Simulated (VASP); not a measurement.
Co (hcp) is relaxed at rising pressure, each step from the one before. Symmetry mostly holds the structure type, and other phases were not tried. The mesh follows the cell, and a change of mesh leaves a small step in the series.

Here is the system:

```
Co
1.0
    1.21215    -2.09950     0.00000
    1.21215     2.09950     0.00000
    0.00000     0.00000     3.90891
Co
2
Direct
  0.33333   0.66667   0.25000
  0.66667   0.33333   0.75000
```
Starting moments (μB, in the order of the record's atoms Co Co): 1.5 1.5.

Method: LDA (Ceperley-Alder, Perdew-Zunger), VASP's LDA PAW potentials (set 64) (plane waves; VASP). Run with 500 eV cut-off, 17×17×9 Γ-centred mesh, first-order Methfessel-Paxton smearing of 0.10 eV, potentials Co.

| P (GPa) | V (Å³/atom) | H − H(0) (eV/atom) | space group | gap on the mesh (eV) | k-mesh |
|---|---|---|---|---|---|
| 0 | 9.95 | 0.000 | P6_3/mmc | 0.00 | 17×17×9 |
| 5 | 9.79 | 0.308 | P6_3/mmc | 0.00 | 17×17×9 |
| 10 | 9.64 | 0.611 | P6_3/mmc | 0.00 | 17×17×10 |
| 20 | 9.36 | 1.204 | P6_3/mmc | 0.00 | 17×17×10 |
| 30 | 9.08 | 1.779 | P6_3/mmc | 0.00 | 18×18×10 |
| 45 | 8.66 | 2.610 | P6_3/mmc | 0.00 | 18×18×10 |

Pressures at which the relaxation failed are left out.

The compound is Co in the hcp structure. The spin order is the one that the start imposed; others were not tried in this run.
